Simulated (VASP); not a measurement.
# Cs2LiP (R3m) in VASP: reference runs

Reference runs on Cs2LiP: the cell as given.

Program: VASP 6.6.1. These are calculated values, not measurements. Logs are shortened: lines on timing, memory, paths and dates and some standing lists are left out, and cuts for length are marked.

**1. Starting point**

Symmetry: R3m, No. 160, trigonal system. The conventional cell has a = 5.914 Å, b = 5.914 Å, c = 15.763 Å, α = 90.00°, β = 90.00°, γ = 120.00°. Cs (site symmetry 3m) is surrounded by 3 P at 3.52 Å and 4 Li at 3.58 to 3.80 Å and 3 Cs at 3.83 Å. Cs (site symmetry 3m) has 1 P at 2.64 Å as nearest neighbours. Li (site symmetry 3m) has 1 P at 2.55 Å as nearest neighbours. Around P (site symmetry 3m) lie 1 Li at 2.55 Å and 1 Cs at 2.64 Å.

The cell was built by a generator and needn't be a form met in nature.

**2. Single point, PBE**

File INCAR:

```
  PREC = Accurate
  ENCUT = 520
  EDIFF = 1E-7
  ISMEAR = -1
  SIGMA = 0.05
  LREAL = F
  LASPH = T
  NELM = 80
  ALGO = Normal
  ISIF = 2
  LWAVE = F
  LCHARG = T
  GGA = PE
  LELF = T
  LVHAR = T
  NBANDS = 21
```

File KPOINTS:

```
Automatic mesh
0
Gamma
  6 6 6
```

File POSCAR:

```
Cs2LiP
1.0
    2.9569167700      1.7071767000      5.2542603600
   -2.9569167700      1.7071767000      5.2542603600
    0.0000000000     -3.4143533900      5.2542603600
Cs Li P
2 1 1
Direct
    0.9196646600      0.9196646600      0.9196646600
    0.4762241200      0.4762241200      0.4762241200
    0.1467750300      0.1467750300      0.1467750300
    0.3085484500      0.3085484500      0.3085484500
```

Potentials or basis: VASP PAW PBE potentials, release 64 (Cs_sv, Li_sv, P).

Started as:

```console
$ cat potpaw_PBE.64/Cs_sv/POTCAR potpaw_PBE.64/Li_sv/POTCAR potpaw_PBE.64/P/POTCAR > POTCAR
$ mpirun -np 1 vasp_std > vasp.out
```

OUTCAR:

```text
PREC = Accurate
   ENCUT = 520
   EDIFF = 1E-7
   ISMEAR = -1
   LREAL = F
   LASPH = T
   NELM = 80
   ISIF = 2
   GGA = PE

 ion  position               nearest neighbor table
   1  0.920  0.920  0.920-
   2  0.476  0.476  0.476-   4 2.64
   3  0.147  0.147  0.147-   4 2.55
   4  0.309  0.309  0.309-   3 2.55   2 2.64

  LATTYP: Found a trigonal (rhomboedric) cell.
 ALAT       =     6.2661839265
 COS(alpha) =     0.5546495236

  Lattice vectors:

 A1 = (   2.9569167700,   1.7071767000,   5.2542603600)
 A2 = (  -2.9569167700,   1.7071767000,   5.2542603600)
 A3 = (   0.0000000000,  -3.4143533900,   5.2542603600)

Analysis of symmetry for initial positions (statically):
=====================================================================
 Subroutine PRICEL returns:
 Original cell was already a primitive cell.

 Routine SETGRP: Setting up the symmetry group for a
 trigonal (rhombohedral) supercell.

 Subroutine GETGRP returns: Found  6 space group operations
 (whereof  6 operations were pure point group operations)
 out of a pool of 12 trial point group operations.

The static configuration has the point symmetry C_3v.

Analysis of symmetry for dynamics (positions and initial velocities):
=====================================================================
 Subroutine PRICEL returns:
 Original cell was already a primitive cell.

 Routine SETGRP: Setting up the symmetry group for a
 trigonal (rhombohedral) supercell.

 Subroutine GETGRP returns: Found  6 space group operations
 (whereof  6 operations were pure point group operations)
 out of a pool of 12 trial point group operations.

The dynamic configuration has the point symmetry C_3v.

 Subroutine INISYM returns: Found  6 space group operations
 (whereof  6 operations are pure point group operations),
 and found     1 'primitive' translations

----------------------------------------------------------------------------------------

                                     Primitive cell

  volume of cell :     159.1404

  direct lattice vectors                    reciprocal lattice vectors
     2.956916770  1.707176700  5.254260360     0.169095054  0.097627075  0.063440582
    -2.956916770  1.707176700  5.254260360    -0.169095054  0.097627075  0.063440582
     0.000000000 -3.414353390  5.254260360     0.000000000 -0.195254149  0.063440582

  length of vectors
     6.266183926  6.266183926  6.266183927     0.205301949  0.205301949  0.205301949

  position of ions in fractional coordinates (direct lattice)
     0.919664660  0.919664660  0.919664660
     0.476224120  0.476224120  0.476224120
     0.146775030  0.146775030  0.146775030
     0.308548450  0.308548450  0.308548450

  ion indices of the primitive-cell ions
   primitive index   ion index
                 1           1
                 2           2
                 3           3
                 4           4

----------------------------------------------------------------------------------------

 KPOINTS: Automatic mesh

Automatic generation of k-mesh.
 Grid dimensions read from file:
 generate k-points for:    6    6    6

 Generating k-lattice:

  Cartesian coordinates                     Fractional coordinates (reciprocal lattice)
     0.028182509  0.016271179  0.010573430     0.166666667 -0.000000000 -0.000000000
    -0.028182509  0.016271179  0.010573430    -0.000000000  0.166666667 -0.000000000
     0.000000000 -0.032542358  0.010573430     0.000000000  0.000000000  0.166666667

  Length of vectors
     0.034216992  0.034216992  0.034216991

  Shift w.r.t. Gamma in fractional coordinates (k-lattice)
     0.000000000  0.000000000  0.000000000

 Subroutine IBZKPT returns following result:
 ===========================================

 Found     32 irreducible k-points:

 Following reciprocal coordinates:
            Coordinates               Weight
  0.000000  0.000000  0.000000      1.000000
  0.166667  0.000000  0.000000      6.000000
  0.333333  0.000000  0.000000      6.000000
  0.500000  0.000000  0.000000      3.000000
  0.166667  0.166667  0.000000      6.000000
  0.333333  0.166667  0.000000     12.000000
[... 16 lines left out ...]
  0.500000  0.500000  0.166667      6.000000
 -0.333333  0.500000  0.166667     12.000000
 [... further k-points ...]
   k-points           NKPTS =     32   k-points in BZ     NKDIM =     32   number of bands    NBANDS=     21
   number of dos      NEDOS =    301   number of ions     NIONS =      4
   total plane-waves  NPLWV = 110592
   dimension x,y,z NGX =    48 NGY =   48 NGZ =   48
   dimension x,y,z NGXF=    96 NGYF=   96 NGZF=   96
   ions per type =               2   1   1
   NGX,Y,Z   is equivalent  to a cutoff of  12.73, 12.73, 12.73 a.u.
   NGXF,Y,Z  is equivalent  to a cutoff of  25.47, 25.47, 25.47 a.u.
 SYSTEM =  unknown system
   PREC   = accura    normal or accurate (medium, high low for compatibility)
   ISTART =      0    job   : 0-new  1-cont  2-samecut
   ICHARG =      2    charge: 1-file 2-atom 10-const
   ISPIN  =      1    spin polarized calculation?
   LNONCOLLINEAR =      F non collinear calculations
   LSORBIT =      F    spin-orbit coupling
   LASPH  =      T    aspherical Exc in radial PAW
   ENCUT  =  520.0 eV  38.22 Ry    6.18 a.u.  11.65 11.65 11.65*2*pi/ulx,y,z
   NELM   =     80;   NELMIN=  2; NELMDL= -5     # of ELM steps
   EDIFF  = 0.1E-06   stopping-criterion for ELM
   LREAL  =      F    real-space projection
[... 7 lines left out ...]
   TEBEG  =    0.0;   TEEND  =   0.0 temperature during run
   PSTRESS=    0.0 pullay stress
   NELECT =      26.0000    total number of electrons
   NUPDOWN=      -1.0000    fix difference up-down
   EMIN   =  10.00;   EMAX   =-10.00  energy-range for DOS
   EFERMI =   0.00;   METHOD = LEGACY
   ISMEAR =    -1;   SIGMA  =   0.05  broadening in eV -4-tet -1-fermi 0-gaus
   EFERMI_NEDOS =   21; number of points for ismear=-14 and -15
   IALGO  =     38    algorithm
   IMIX   =      4    mixing-type and parameters
     AMIX     =   0.40;   BMIX     =  1.00
     AMIX_MAG =   1.60;   BMIX_MAG =  1.00
  volume/ion in A,a.u.               =      39.79       268.48
  Fermi-wavevector in a.u.,A,eV,Ry     =   0.894965  1.691238 10.897742  0.800961
  Thomas-Fermi vector in A             =   2.017236
   LORBIT       =      0    0 simple, 1 ext, 2 COOP (PROOUT), +10 PAW based schemes
   GGA     = PE    functional components
   LHFCALC =     F    Hartree Fock is set to
   AEXX    =    0.0000 exact exchange contribution
   IVDW    =     0    specifies the selected vdW correction
   LEPSILON=     F    determine dielectric tensor
   LRPA    =     F    only Hartree local field effects (RPA)
 non-spin polarized calculation
  energy-cutoff  :      520.00
  volume of cell :      159.14
 maximum number of plane-waves:      4308
 NGX is ok and might be reduce to    48
   NGX = 23   NGY = 23   NGZ = 23

 number of electron      26.0000000 magnetization

 Free energy of the ion-electron system (eV)
  ---------------------------------------------------
  ext. energy  EPLUGINS =         0.00000000
  ---------------------------------------------------
  free energy    TOTEN  =        -7.67718515 eV

  energy without entropy =       -7.67455035  energy(sigma->0) =       -7.67586775

 E-fermi :   1.6348     XC(G=0):  -7.4028

 val. band max:        1.5901356481   @ k =   0.0000   0.0000   0.0000
 cond. band min:       1.8657287460   @ k =   0.1667   0.1667   0.1667
 fundamental gap:      0.2755930979
 Fermi energy:         1.6347740982

 k-point     1 :       0.0000    0.0000    0.0000
  band No.  band energies     occupation
      1     -45.9596      2.00000
      2     -20.7766      2.00000
      3     -20.4953      2.00000
      4      -8.5144      2.00000
      5      -7.9340      2.00000
      6      -7.9340      2.00000
[... 13 lines left out ...]
     20       7.0159      0.00000
     21       7.2954      0.00000

 k-point     2 :       0.1667    0.0000    0.0000
  band No.  band energies     occupation
      1     -45.9596      2.00000
      2     -20.7634      2.00000
      3     -20.5084      2.00000
      4      -8.5158      2.00000
      5      -7.9596      2.00000
      6      -7.9460      2.00000
[... 13 lines left out ...]
     20       6.6986      0.00000
     21       7.3441      0.00000

 k-point     3 :       0.3333    0.0000    0.0000
  band No.  band energies     occupation
      1     -45.9596      2.00000
      2     -20.7319      2.00000
      3     -20.5396      2.00000
      4      -8.5201      2.00000
      5      -8.0071      2.00000
      6      -7.9693      2.00000
[... 13 lines left out ...]
     20       5.9970      0.00000
     21       6.6610      0.00000

 k-point     4 :       0.5000    0.0000    0.0000
  band No.  band energies     occupation
      1     -45.9596      2.00000
      2     -20.7114      2.00000
      3     -20.5600      2.00000
      4      -8.5231      2.00000
      5      -8.0302      2.00000
      6      -7.9805      2.00000
[... 13 lines left out ...]
     20       5.9285      0.00000
     21       6.1439      0.00000

 k-point     5 :       0.1667    0.1667    0.0000
  band No.  band energies     occupation
      1     -45.9596      2.00000
      2     -20.7623      2.00000
      3     -20.5093      2.00000
      4      -8.5459      2.00000
      5      -7.9722      2.00000
      6      -7.9405      2.00000
[... 13 lines left out ...]
     20       6.6245      0.00000
     21       6.8715      0.00000
[... 382 lines left out ...]
     20       6.0693      0.00000
     21       6.5211      0.00000

 k-point    22 :      -0.1667    0.3333    0.1667
  band No.  band energies     occupation
      1     -45.9596      2.00000
      2     -20.7145      2.00000
      3     -20.5564      2.00000
      4      -8.6570      2.00000
      5      -8.0810      2.00000
      6      -8.0190      2.00000
[... 13 lines left out ...]
     20       6.1177      0.00000
     21       6.6609      0.00000

 k-point    23 :       0.5000    0.5000    0.1667
  band No.  band energies     occupation
      1     -45.9596      2.00000
      2     -20.7268      2.00000
      3     -20.5433      2.00000
      4      -8.7575      2.00000
      5      -8.0900      2.00000
      6      -8.0358      2.00000
[... 13 lines left out ...]
     20       6.1696      0.00000
     21       6.6372      0.00000

 k-point    24 :      -0.3333    0.5000    0.1667
  band No.  band energies     occupation
      1     -45.9596      2.00000
      2     -20.7115      2.00000
      3     -20.5587      2.00000
      4      -8.7610      2.00000
      5      -8.1374      2.00000
      6      -8.0213      2.00000
[... 13 lines left out ...]
     20       6.0651      0.00000
     21       6.3942      0.00000

 [... further k-points ...]
[... 5 lines left out ...]
  --------------------------------------------------------------------------------------
  -------------------------------------------------------------------------------------
  Total        2.4768028      2.4768028      6.5911078      0.0000000      0.0000000      0.0000000
  in kB       24.9357021     24.9357022     66.3572806      0.0000000      0.0000000      0.0000000
  external PRESSURE =      38.7428950 kB  Pullay stress =       0.0000000 kB

 VOLUME and BASIS-vectors are now :
 -----------------------------------------------------------------------------
  energy-cutoff  :      520.00
  volume of cell :      159.14
      direct lattice vectors                 reciprocal lattice vectors
     2.956916770  1.707176700  5.254260360     0.169095054  0.097627075  0.063440582
    -2.956916770  1.707176700  5.254260360    -0.169095054  0.097627075  0.063440582
     0.000000000 -3.414353390  5.254260360     0.000000000 -0.195254149  0.063440582

 POSITION                                       TOTAL-FORCE (eV/Angst)
 -----------------------------------------------------------------------------------
      0.00000      0.00000     14.49647         0.000000      0.000000      0.095610
      0.00000      0.00000      7.50662         0.000000      0.000000      3.349939
      0.00000      0.00000      2.31358         0.000000      0.000000      0.347084
      0.00000      0.00000      4.86358         0.000000     -0.000000     -3.792633
 -----------------------------------------------------------------------------------
    total drift:                                0.000000      0.000000      0.000786

  FREE ENERGIE OF THE ION-ELECTRON SYSTEM (eV)
  ---------------------------------------------------
  free  energy   TOTEN  =        -7.6771851483 eV

  energy  without entropy=       -7.6745503508  energy(sigma->0) =       -7.67586775
```

Wall time 1.8 min (1 thread of AMD EPYC 9R45 (Zen 5), shared host); peak memory 0.34 GiB.

Results:

```
Free energy            : -7.6772 eV
Largest force          : 3.793 eV/Å
Band gap on the k mesh : 0.17 eV, indirect (least direct gap 0.58 eV)
```

Forces in eV/Å, atoms in the order of the input:
```
Cs   0.000  0.000  0.096
Cs   0.000  0.000  3.350
Li   0.000  0.000  0.347
P    0.000  0.000 -3.793
```

Levels at points of the mesh, in eV from the valence-band top:
```tsv
k point	band 10	band 11	band 12	band 13	band 14	band 15	band 16	band 17
(0.00, 0.00, 0.00)	-7.13	-0.48	-0.48	-0.41	0.17	1.52	1.52	4.15
(0.50, 0.00, 0.00)	-6.61	-0.68	-0.15	-0.13	1.18	2.27	2.42	3.41
(0.50, 0.50, 0.00)	-6.74	-0.66	-0.39	-0.01	0.95	2.04	3.29	3.37
(0.50, 0.50, 0.50)	-6.67	-0.72	-0.06	-0.06	1.01	2.19	2.19	3.57
```

Caveat: the cutoff is under 1.25 times the usual one of these potentials, so pressure, stress and relaxed cells hold a basis-set (Pulay) error; spin-orbit coupling is left out, which moves the levels of the heavy elements; forces of over 1 eV/Å show positions far from the minimum, so gaps and moduli don't describe the material at rest. Expect the measured gap to be larger: semilocal functionals such as PBE lack the derivative discontinuity.
